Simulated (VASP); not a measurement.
# SrHI (P1) in VASP: single point with r2SCAN

Aim: the single point of SrHI with r2SCAN.

All numbers are computed with VASP 6.6.1; they aren't measurements. Logs are shortened: lines on timing, memory, paths and dates and some standing lists are left out, and cuts for length are marked.

## Step 1: The crystal as given

The typed cell holds 6 atoms: a = 4.622 Å, b = 4.314 Å, c = 8.695 Å, α = 88.41°, β = 94.19°, γ = 87.54°.

The cell was built by a generator and needn't be a form met in nature.

## Step 2: Single point, r2SCAN

Input file POSCAR:

```
SrHI
1.0
    4.6174616000      0.0971916400     -0.1674475000
    0.0971916400      4.3127266100      0.0629083700
   -0.3237086800      0.1216132200      8.6883595500
Sr H I
2 2 2
Direct
    0.0381610000      0.4640140000      0.1951300000
    0.4914970000      0.0294190000      0.8049690000
    0.0366140000      0.0425400000      0.9924770000
    0.5085290000      0.4682440000      0.0003360000
    0.0371300000      0.5403520000      0.7027300000
    0.4918900000      0.0016030000      0.2972330000
```

Input file INCAR.step1:

```
SYSTEM = SrHI
PREC     = Accurate       ! precision mode
ENCUT    = 520            ! plane-wave cutoff, eV
ISMEAR   = -5             ! smearing method
SIGMA    = 0.1            ! smearing width, eV
LREAL    = .False.        ! projectors in reciprocal space
LASPH    = .True.         ! aspherical terms in the spheres
NELM     = 100            ! most SCF steps
GGA      = PE             ! functional
ALGO     = Normal         ! electronic algorithm
EDIFF    = 1E-4           ! SCF threshold, eV
LWAVE    = .True.         ! write WAVECAR
LCHARG   = .False.        ! write CHGCAR
```

Input file INCAR.step2:

```
SYSTEM = SrHI
PREC     = Accurate       ! precision mode
ENCUT    = 520            ! plane-wave cutoff, eV
EDIFF    = 1E-6           ! SCF threshold, eV
ISMEAR   = -1             ! smearing method
SIGMA    = 0.1            ! smearing width, eV
LREAL    = .False.        ! projectors in reciprocal space
LASPH    = .True.         ! aspherical terms in the spheres
NELM     = 100            ! most SCF steps
ALGO     = Normal         ! electronic algorithm
ISIF     = 2              ! what is computed and relaxed
LWAVE    = .False.        ! write WAVECAR
LCHARG   = .False.        ! write CHGCAR
METAGGA  = R2SCAN         ! meta-GGA
LMIXTAU  = .True.       
LORBIT   = 11             ! projections on sites
ISTART   = 1
```

Input file KPOINTS:

```
Automatic mesh
0
Gamma
  4 4 2
  0.5 0 0.5
```

Potentials or basis: VASP PAW PBE potentials, release 64 (Sr_sv, H, I).

Started as:

```bash
$ cat potpaw_PBE.64/Sr_sv/POTCAR potpaw_PBE.64/H/POTCAR potpaw_PBE.64/I/POTCAR > POTCAR
$ cp INCAR.step1 INCAR
$ mpirun -np 1 vasp_std > vasp.out
$ cp INCAR.step2 INCAR
$ mpirun -np 1 vasp_std > vasp.out
```

OUTCAR:

```text
SYSTEM = SrHI
   PREC = Accurate
   ENCUT = 520
   EDIFF = 1E-6
   ISMEAR = -1
   LREAL = .False.
   LASPH = .True.
   NELM = 100
   ISIF = 2
   METAGGA = R2SCAN
   LORBIT = 11
   ISTART = 1

 ion  position               nearest neighbor table
   1  0.038  0.464  0.195-   3 2.57   4 2.85   4 2.87   6 2.90   6 3.29   6 3.44   6 3.53   5 4.28
                             2 4.52   2 4.57   2 4.65   2 4.78
   2  0.491  0.029  0.805-   4 2.58   3 2.75   3 2.90   4 2.91   5 3.05   5 3.14   5 3.40   5 3.56
                             6 4.28   1 4.52   1 4.57   1 4.65   1 4.78
   3  0.037  0.043  0.992-   1 2.57   2 2.75   2 2.90
   4  0.509  0.468  0.000-   2 2.58   1 2.85   1 2.87   2 2.91
   5  0.037  0.540  0.703-   2 3.05   2 3.14   2 3.40   2 3.56   1 4.28
   6  0.492  0.002  0.297-   1 2.90   1 3.29   1 3.44   1 3.53   2 4.28

  LATTYP: Found a triclinic cell.
 ALAT       =     6.1851951805
 B/A-ratio  =     0.6975172443
 C/A-ratio  =     1.6395697717
 COS(alpha) =     0.0041641561
 COS(beta)  =     0.3902524250
 COS(gamma) =     0.6653862146

  Lattice vectors:

 A1 = (   4.5202699600,  -4.2155349700,  -0.2303558700)
 A2 = (  -0.0971916400,  -4.3127266100,  -0.0629083700)
 A3 = (   4.9411702800,  -0.0244215800,  -8.8558070500)

Analysis of symmetry for initial positions (statically):
=====================================================================
 Subroutine PRICEL returns:
 Original cell was already a primitive cell.

 Routine SETGRP: Setting up the symmetry group for a
 triclinic supercell.

 Subroutine GETGRP returns: Found  1 space group operations
 (whereof  1 operations were pure point group operations)
 out of a pool of  2 trial point group operations.

The static configuration has the point symmetry C_1 .

Analysis of symmetry for dynamics (positions and initial velocities):
=====================================================================
 Subroutine PRICEL returns:
 Original cell was already a primitive cell.

 Routine SETGRP: Setting up the symmetry group for a
 triclinic supercell.

 Subroutine GETGRP returns: Found  1 space group operations
 (whereof  1 operations were pure point group operations)
 out of a pool of  2 trial point group operations.

The dynamic configuration has the point symmetry C_1 .

 Subroutine INISYM returns: Found  1 space group operations
 (whereof  1 operations are pure point group operations),
 and found     1 'primitive' translations

----------------------------------------------------------------------------------------

                                     Primitive cell

  volume of cell :     172.6636

  direct lattice vectors                    reciprocal lattice vectors
     4.617461600  0.097191640 -0.167447500     0.216970326 -0.005008584  0.008153931
     0.097191640  4.312726610  0.062908370    -0.005008583  0.232034845 -0.003434460
    -0.323708680  0.121613220  8.688359550     0.004217853 -0.001776585  0.115278541

  length of vectors
     4.621518853  4.314280298  8.695238281     0.217181249  0.232114305  0.115369357

  position of ions in fractional coordinates (direct lattice)
     0.038161000  0.464014000  0.195130000
     0.491497000  0.029419000  0.804969000
     0.036614000  0.042540000  0.992477000
     0.508529000  0.468244000  0.000336000
     0.037130000  0.540352000  0.702730000
     0.491890000  0.001603000  0.297233000

  ion indices of the primitive-cell ions
   primitive index   ion index
                 1           1
                 2           2
                 3           3
                 4           4
                 5           5
                 6           6

----------------------------------------------------------------------------------------

 KPOINTS: Automatic mesh

Automatic generation of k-mesh.
 Grid dimensions read from file:
 generate k-points for:    4    4    2

 Generating k-lattice:

  Cartesian coordinates                     Fractional coordinates (reciprocal lattice)
     0.054242581 -0.001252146  0.002038483     0.250000000 -0.000000000  0.000000000
    -0.001252146  0.058008711 -0.000858615    -0.000000000  0.250000000  0.000000000
     0.002108926 -0.000888292  0.057639270     0.000000000 -0.000000000  0.500000000

  Length of vectors
     0.054295312  0.058028576  0.057684678

  Shift w.r.t. Gamma in fractional coordinates (k-lattice)
     0.500000000  0.000000000  0.500000000

 Subroutine IBZKPT returns following result:
 ===========================================

 Found     16 irreducible k-points:

 Following reciprocal coordinates:
            Coordinates               Weight
  0.125000  0.000000  0.250000      2.000000
  0.375000  0.000000  0.250000      2.000000
 -0.375000 -0.000000  0.250000      2.000000
 -0.125000 -0.000000  0.250000      2.000000
  0.125000  0.250000  0.250000      2.000000
  0.375000  0.250000  0.250000      2.000000
[... 8 lines left out ...]
 -0.375000 -0.250000  0.250000      2.000000
 -0.125000 -0.250000  0.250000      2.000000
   k-points           NKPTS =     16   k-points in BZ     NKDIM =     16   number of bands    NBANDS=     22
   number of dos      NEDOS =    301   number of ions     NIONS =      6
   total plane-waves  NPLWV =  80640
   dimension x,y,z NGX =    36 NGY =   32 NGZ =   70
   dimension x,y,z NGXF=    72 NGYF=   64 NGZF=  140
   ions per type =               2   2   2
   NGX,Y,Z   is equivalent  to a cutoff of  12.95, 12.33, 13.38 a.u.
   NGXF,Y,Z  is equivalent  to a cutoff of  25.90, 24.66, 26.77 a.u.
 SYSTEM =  SrHI
   PREC   = accura    normal or accurate (medium, high low for compatibility)
   ISTART =      1    job   : 0-new  1-cont  2-samecut
   ICHARG =      0    charge: 1-file 2-atom 10-const
   ISPIN  =      1    spin polarized calculation?
   LNONCOLLINEAR =      F non collinear calculations
   LSORBIT =      F    spin-orbit coupling
   LASPH  =      T    aspherical Exc in radial PAW
   ENCUT  =  520.0 eV  38.22 Ry    6.18 a.u.   8.59  8.02 16.17*2*pi/ulx,y,z
   NELM   =    100;   NELMIN=  2; NELMDL=  0     # of ELM steps
   EDIFF  = 0.1E-05   stopping-criterion for ELM
   LREAL  =      F    real-space projection
   EDIFFG = 0.1E-04   stopping-criterion for IOM
   NSW    =      0    number of steps for IOM
   IBRION =     -1    ionic relax: 0-MD 1-quasi-New 2-CG
   NFREE  =      0    steps in history (QN), initial steepest desc. (CG)
   ISIF   =      2    stress and relaxation
   ISYM   =      2    0-nonsym 1-usesym 2-fastsym
   POTIM  = 0.5000    time-step for ionic-motion
   TEBEG  =    0.0;   TEEND  =   0.0 temperature during run
   PSTRESS=    0.0 pullay stress
   NELECT =      36.0000    total number of electrons
   NUPDOWN=      -1.0000    fix difference up-down
   EMIN   =  10.00;   EMAX   =-10.00  energy-range for DOS
   EFERMI =   0.00;   METHOD = LEGACY
   ISMEAR =    -1;   SIGMA  =   0.10  broadening in eV -4-tet -1-fermi 0-gaus
   EFERMI_NEDOS =   21; number of points for ismear=-14 and -15
   IALGO  =     38    algorithm
   IMIX   =      4    mixing-type and parameters
     AMIX     =   0.40;   BMIX     =  1.00
     AMIX_MAG =   1.60;   BMIX_MAG =  1.00
  volume/ion in A,a.u.               =      28.78       194.20
  Fermi-wavevector in a.u.,A,eV,Ry     =   0.970753  1.834457 12.821607  0.942361
  Thomas-Fermi vector in A             =   2.100914
   LORBIT       =     11    0 simple, 1 ext, 2 COOP (PROOUT), +10 PAW based schemes
   METAGGA = R2SCAN    functional components
   LHFCALC =     F    Hartree Fock is set to
   AEXX    =    0.0000 exact exchange contribution
   IVDW    =     0    specifies the selected vdW correction
   LEPSILON=     F    determine dielectric tensor
   LRPA    =     F    only Hartree local field effects (RPA)
 non-spin polarized calculation
  energy-cutoff  :      520.00
  volume of cell :      172.66
 maximum number of plane-waves:      4668
 NGX is ok and might be reduce to    36
   NGX = 17   NGY = 17   NGZ = 33

 number of electron      36.0000000 magnetization

 Free energy of the ion-electron system (eV)
  ---------------------------------------------------
  ext. energy  EPLUGINS =         0.00000000
  ---------------------------------------------------
  free energy    TOTEN  =       -92.86694106 eV

  energy without entropy =      -92.86694088  energy(sigma->0) =      -92.86694097

 E-fermi :   3.3520     XC(G=0):  -8.4573

 val. band max:        1.7246275616   @ k =   0.1250   0.0000   0.2500
 cond. band min:       4.8699591132   @ k =   0.1250   0.0000   0.2500
 fundamental gap:      3.1453315516
 Fermi energy:         3.3520220013

 k-point     1 :       0.1250    0.0000    0.2500
  band No.  band energies     occupation
      1     -34.2034      2.00000
      2     -34.1073      2.00000
      3     -15.6942      2.00000
      4     -15.5964      2.00000
      5     -15.5512      2.00000
      6     -15.5356      2.00000
[... 14 lines left out ...]
     21       6.0204      0.00000
     22       6.4141      0.00000

 k-point     2 :       0.3750    0.0000    0.2500
  band No.  band energies     occupation
      1     -34.2019      2.00000
      2     -34.1058      2.00000
      3     -15.7563      2.00000
      4     -15.6244      2.00000
      5     -15.5997      2.00000
      6     -15.5304      2.00000
[... 14 lines left out ...]
     21       6.2725      0.00000
     22       6.6147      0.00000

 k-point     3 :      -0.3750   -0.0000    0.2500
  band No.  band energies     occupation
      1     -34.2019      2.00000
      2     -34.1058      2.00000
      3     -15.7566      2.00000
      4     -15.6251      2.00000
      5     -15.5991      2.00000
      6     -15.5305      2.00000
[... 14 lines left out ...]
     21       6.3214      0.00000
     22       6.7318      0.00000
[... 276 lines left out ...]
 k-point    15 :      -0.3750   -0.2500    0.2500
  band No.  band energies     occupation
      1     -34.1994      2.00000
      2     -34.1033      2.00000
      3     -15.7341      2.00000
      4     -15.6280      2.00000
      5     -15.5866      2.00000
      6     -15.5533      2.00000
[... 14 lines left out ...]
     21       6.6357      0.00000
     22       7.0437      0.00000

 k-point    16 :      -0.1250   -0.2500    0.2500
  band No.  band energies     occupation
      1     -34.2009      2.00000
      2     -34.1047      2.00000
      3     -15.7258      2.00000
      4     -15.5936      2.00000
      5     -15.5762      2.00000
      6     -15.5661      2.00000
[... 14 lines left out ...]
     21       6.2372      0.00000
     22       6.4687      0.00000

------------------------ aborting loop because EDIFF is reached ----------------------------------------

  FORCE on cell =-STRESS in cart. coord.  units (eV):
  Direction    XX          YY          ZZ          XY          YZ          ZX
  --------------------------------------------------------------------------------------
  -------------------------------------------------------------------------------------
  Total        0.9059742      3.4328046     -2.0331165     -2.6847298     -1.4003565      2.6922604
  in kB        8.4067034     31.8536327    -18.8656666    -24.9121076    -12.9941690     24.9819857
  external PRESSURE =       7.1315565 kB  Pullay stress =       0.0000000 kB

 VOLUME and BASIS-vectors are now :
 -----------------------------------------------------------------------------
  energy-cutoff  :      520.00
  volume of cell :      172.66
      direct lattice vectors                 reciprocal lattice vectors
     4.617461600  0.097191640 -0.167447500     0.216970326 -0.005008584  0.008153931
     0.097191640  4.312726610  0.062908370    -0.005008583  0.232034845 -0.003434460
    -0.323708680  0.121613220  8.688359550     0.004217853 -0.001776585  0.115278541

 POSITION                                       TOTAL-FORCE (eV/Angst)
 -----------------------------------------------------------------------------------
      0.15814      2.02860      1.71816        -1.202072      0.985447     -1.909099
      2.01175      0.27254      6.91341         0.880448     -0.164081      1.744280
     -0.14808      0.30772      8.61954        -0.200572     -0.190140      0.174767
      2.39351      2.06887     -0.05278         0.177196      0.233609     -0.081492
     -0.00352      2.41946      6.13335        -1.008397      0.161190     -1.155279
      2.17522      0.09087      2.50020         1.353396     -1.026026      1.226823
 -----------------------------------------------------------------------------------
    total drift:                                0.000205      0.000156      0.000000

  FREE ENERGIE OF THE ION-ELECTRON SYSTEM (eV)
  ---------------------------------------------------
  free  energy   TOTEN  =       -92.8669410579 eV

  energy  without entropy=      -92.8669408792  energy(sigma->0) =      -92.86694097

 total charge

# of ion       s       p       d       tot
------------------------------------------
    1        2.001   5.861   0.182   8.043
    2        2.000   5.859   0.175   8.034
    3        0.503   0.001   0.000   0.504
    4        0.503   0.001   0.000   0.504
    5        1.498   2.924   0.009   4.431
    6        1.499   2.929   0.009   4.437
--------------------------------------------------
tot          8.003  17.575   0.375  25.953
```

Run time: 2.3 min. Hardware: 1 thread of Intel Xeon Platinum 8375C at 2.90GHz (Ice Lake), shared host; peak memory 0.32 GiB.

Results:

```yaml
Free_energy: -92.8669 eV
Pressure: 0.7 GPa
Largest_force: 2.462 eV/Å
Band_gap_on_the_k_mesh: 3.15 eV, direct
Valence_electrons_inside_the_program's_atomic_spheres: Sr 8.04, 8.03; H 0.50; I 4.43, 4.44
```

Forces on the atoms (eV/Å):
```
Sr  -1.202  0.985 -1.909
Sr   0.880 -0.164  1.744
H   -0.201 -0.190  0.175
H    0.177  0.234 -0.081
I   -1.008  0.161 -1.155
I    1.353 -1.026  1.227
```

Stress tensor (GPa, compression positive):
```
 0.84 -2.49  2.50
-2.49  3.19 -1.30
 2.50 -1.30 -1.89
```

Caveat: the PAW data sets were made with another functional, which shifts forces and pressure a little; spin-orbit coupling is left out, which moves the levels of the heavy elements. A k mesh can miss the band edges.
